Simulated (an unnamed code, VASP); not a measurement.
# Al9As9H10 (AlAs wire along [110], 36 atoms a period, H-terminated) in two plane-wave programs, part 2 of 2

One calculation is typed for both programs; each brings its own data sets. How far apart do they land? The structure shown is the end of the unnamed-code relaxation below.

VASP 6.6.1 and the unnamed code.

So far: Set-up; the unnamed code: relaxation, PBE.

**3. VASP: single point, PBE**

Level of this step: PBE; plane waves and PAW (H, Al, As) (VASP).

The same cell, functional, mesh and smearing now go to VASP, with its own data sets.

Lines of VASP's logs that name or quote its potential files are left out.

The input, INCAR:

```
SYSTEM = Al9As9H10
PREC = Accurate
ENCUT = 500
EDIFF = 1E-06
NELM = 120
ISMEAR = -1
SIGMA = 0.05
LREAL = Auto
ALGO = Normal
GGA = PE
NBANDS = 128
LORBIT = 11
LWAVE = .FALSE.
LCHARG = .FALSE.
ISIF = 2
LASPH = .TRUE.
GGA_COMPAT = .FALSE.
EFERMI = MIDGAP
KPAR = 8
```

The input, POSCAR:

```
Al9As9H10
1.0
   24.3590000000      0.0000000000      0.0000000000
    0.0000000000     23.5450000000      0.0000000000
    0.0000000000      0.0000000000      4.1576987448
H Al As
20 18 18
Direct
    0.2005176694      0.3949766460      0.0000000000
    0.4475233220      0.1514732324      0.0000000000
    0.6753072839      0.1504392563      0.0000000000
    0.8654124708      0.5402222970      0.1844302239
    0.2630991185      0.2856425212      0.2298449474
    0.1460717283      0.5414237092      0.2703520220
    0.7471548218      0.2869313525      0.3130954622
    0.3129780495      0.1377745143      0.5000000000
    0.3142459341      0.7752955361      0.5000000000
    0.5459286857      0.1411198508      0.5000000000
    0.5620704419      0.8486680039      0.5000000000
    0.7936463987      0.6757864470      0.5000000000
    0.7890292826      0.4052855959      0.5000000000
    0.7471548218      0.2869313525      0.6869045378
    0.1460717283      0.5414237092      0.7296479780
    0.2630991185      0.2856425212      0.7701550526
    0.8654124708      0.5402222970      0.8155697761
    0.1938875132      0.6878916635      0.0000000000
    0.4327112897      0.8631956478      0.0000000000
    0.6774299516      0.7625668182      0.0000000000
    0.2386775280      0.4500878286      0.0000000000
    0.4741239657      0.2871025105      0.0000000000
    0.4714760093      0.4598641769      0.0000000000
    0.7119765879      0.2852761519      0.0000000000
    0.7015238719      0.4543166526      0.0000000000
    0.3543012001      0.1899291017      0.5000000000
    0.3575169692      0.3777570354      0.5000000000
    0.3534814111      0.5466232518      0.5000000000
    0.3521879136      0.7201980299      0.5000000000
    0.5859000333      0.1951364948      0.5000000000
    0.5889004676      0.3710498117      0.5000000000
    0.5864795115      0.5431242872      0.5000000000
    0.5846216500      0.7141540369      0.5000000000
    0.8310881339      0.5384972730      0.5000000000
    0.2380311191      0.6381843533      0.0000000000
    0.4687100452      0.6318057896      0.0000000000
    0.4657527199      0.8049211561      0.0000000000
    0.7051659413      0.6254790914      0.0000000000
    0.4101269389      0.2032119636      0.0000000000
    0.4131149723      0.3721421806      0.0000000000
    0.6422419923      0.2054612267      0.0000000000
    0.6446864840      0.3682269855      0.0000000000
    0.3049390808      0.2849253792      0.5000000000
    0.2946335179      0.6317427173      0.5000000000
    0.2950908650      0.4593051057      0.5000000000
    0.5294001339      0.2848374935      0.5000000000
    0.5265906475      0.6286175628      0.5000000000
    0.5280609491      0.4569865335      0.5000000000
    0.5237412986      0.7975565161      0.5000000000
    0.7614521008      0.6202964811      0.5000000000
    0.7582643717      0.4615768248      0.5000000000
    0.1879264944      0.5431039851      0.0000000000
    0.4107244181      0.5446347357      0.0000000000
    0.4102559787      0.7167741776      0.0000000000
    0.6436870356      0.5421955511      0.0000000000
    0.6419823637      0.7092723269      0.0000000000
```

The input, KPOINTS:

```
Automatic mesh
0
Gamma
1 1 20
0 0 0
```

Potentials, in the order of the species: H, Al and As (PBE family, release 64).

Command:

```bash
mpirun -np 8 vasp_std
```

Numbers of over 12 decimals in the logs are rounded to 6 here.

The log of the run:

```text
[banner, memory and clock lines left out]
running    8 mpi-ranks, on    1 nodes
[...]
|                                                                             |
|           W    W    AA    RRRRR   N    N  II  N    N   GGGG   !!!           |
|           W    W   A  A   R    R  NN   N  II  NN   N  G    G  !!!           |
|           W    W  A    A  R    R  N N  N  II  N N  N  G       !!!           |
|           W WW W  AAAAAA  RRRRR   N  N N  II  N  N N  G  GGG   !            |
|           WW  WW  A    A  R   R   N   NN  II  N   NN  G    G                |
|           W    W  A    A  R    R  N    N  II  N    N   GGGG   !!!           |
|                                                                             |
|     For optimal performance we recommend to set                             |
|       NCORE = 2 up to number-of-cores-per-socket                            |
|     NCORE specifies how many cores store one orbital (NPAR=cpu/NCORE).      |
|     This setting can greatly improve the performance of VASP for DFT.       |
|     The default, NCORE=1 might be grossly inefficient on modern             |
|     multi-core architectures or massively parallel machines. Do your        |
|     Unfortunately you need to use the default for GW and RPA                |
|     calculations (for HF NCORE is supported but not extensively tested      |
|     yet).                                                                   |
|                                                                             |

 LDA part: xc-table for (Slater+PW92), standard interpolation
 POSCAR, INCAR and KPOINTS ok, starting setup
[...]
entering main loop
       N       E                     dE             d eps       ncg     rms          rms(c)
DAV:   1     0.781183657817E+03    0.78118E+03   -0.49116E+04  2840   0.890E+02
DAV:   2    -0.113981029719E+03   -0.89516E+03   -0.85616E+03  3824   0.163E+02
DAV:   3    -0.232548639526E+03   -0.11857E+03   -0.11734E+03  3408   0.599E+01
DAV:   4    -0.237869091587E+03   -0.53205E+01   -0.53041E+01  3648   0.143E+01
[...]
DAV:  25    -0.227544899204E+03   -0.28813E-05   -0.95005E-08  2504   0.445E-04    0.134E-04
DAV:  26    -0.227544900317E+03   -0.11134E-05   -0.40491E-08  2424   0.274E-04    0.899E-05
DAV:  27    -0.227544900701E+03   -0.38418E-06   -0.92189E-09  2312   0.158E-04
   1 F= -.22754490E+03 E0= -.22754403E+03  d E =-.173819E-02
```

Parts of OUTCAR (step 3):

```text
  Total        0.5570825      0.6615856      0.7229713      0.0132298      0.0000000      0.0000000
  in kB        0.3742992      0.4445140      0.4857586      0.0088890      0.0000000      0.0000000
  external PRESSURE =       0.4348573 kB  Pullay stress =       0.0000000 kB

 POSITION                                       TOTAL-FORCE (eV/Angst)
 -----------------------------------------------------------------------------------
      4.88441      9.29973      0.00000        -0.001319     -0.001099     -0.000000
     10.90122      3.56644      0.00000         0.043540     -0.059067     -0.000000
     16.44981      3.54209      0.00000         0.043628     -0.069934     -0.000000
     21.08058     12.71953      0.76681         0.001505      0.001524     -0.008169
      6.40883      6.72545      0.95563        -0.055437      0.000193     -0.058364
      3.55816     12.74782      1.12404        -0.056816     -0.001772      0.058772
     18.19994      6.75580      1.30176         0.001115     -0.000356      0.008451
      7.62383      3.24390      2.07885        -0.000007     -0.002745     -0.000000
      7.65472     18.25433      2.07885        -0.000061      0.000449     -0.000000
     13.29828      3.32267      2.07885        -0.001777     -0.000587     -0.000000
     13.69147     19.98189      2.07885         0.049860      0.065848     -0.000000
     19.33243     15.91139      2.07885         0.041913      0.067196     -0.000000
     19.21996      9.54245      2.07885         0.038004     -0.070701     -0.000000
     18.19994      6.75580      2.85594         0.001115     -0.000356     -0.008451
[...]
-----------------------------------------------------------------------------------
    total drift:                                0.011146      0.006758     -0.000001

  FREE ENERGIE OF THE ION-ELECTRON SYSTEM (eV)
  ---------------------------------------------------
  free  energy   TOTEN  =      -227.5449007013 eV

  energy  without entropy=     -227.5431625155  energy(sigma->0) =     -227.54403161

[... 2 further parts left out ...]
```

**4. Comparison**

Known differences besides the potentials themselves: the data sets hold 344 valence electrons in the unnamed code (on its PAW soft_1 files) and 164 in VASP; the cutoff is 420 eV in the unnamed code and 500 eV in VASP (PREC = Accurate, projectors in real space); the unnamed code's pressure holds a Pulay correction, VASP's none. Total energies have different zeros and are not compared.

Compared:

```
              quantity  unnamed  VASP  difference
        pressure (GPa)    0.00   0.04       -0.05
gap on the k mesh (eV)   0.366  0.360      +0.006
```

Forces on 7 of the 56 atoms, those with the largest forces and the largest differences (eV/Å; atoms numbered as in POSCAR):

```
atom        unnamed x, y, z            VASP x, y, z
  H3   0.001, -0.001, 0.000    0.044, -0.070, 0.000
  H6   0.001, 0.000, -0.002   -0.057, -0.002, 0.059
 H11    0.000, 0.002, 0.000     0.050, 0.066, 0.000
 H15    0.001, 0.000, 0.002  -0.057, -0.002, -0.059
 H20    0.002, 0.001, 0.000     0.048, 0.069, 0.000
As43    0.000, 0.000, 0.000    0.104, -0.007, 0.000
As52  -0.002, -0.003, 0.000     0.103, 0.007, 0.000
```

The forces differ by 27 meV/Å r.m.s., where the r.m.s. force is 0.002 eV/Å in the unnamed code and 0.027 eV/Å in VASP: the atoms lie near their places of rest in the unnamed code, so a percentage would say little (all taken over all components). A gap on the mesh is an upper bound, since the band edges may lie between its points.

**5. Summary of results**

```yaml
r_m_s_force_difference_single_point_pbe: 27 meV/Å
```

What this shows: The r.m.s. force difference is 27 meV/Å (single point, PBE), beyond the 12 meV/Å picked in this series as the mark of a large difference. The data sets hold unlike numbers of valence electrons (344 in the unnamed code and 164 in VASP), so part of the differences may come from the potentials. What causes the difference of the single point, PBE pair stays open here. How closely two codes agree says nothing of how well the functional describes the real material.

[Lines on the potential files, build, host, timing and source positions are cut from VASP's logs without a mark.]

[Logs are printed without paths, hosts, clocks, repeated set-up lines and the standing remarks that a program may print on its own settings, such as how far it seeks lower states.]

[Hosts, paths, dates, database ids (printed as entryN), source tags and the programs' standing remarks are cut or masked in the printed files.]

[VASP runs that did not converge can be left out without a line of their own.]
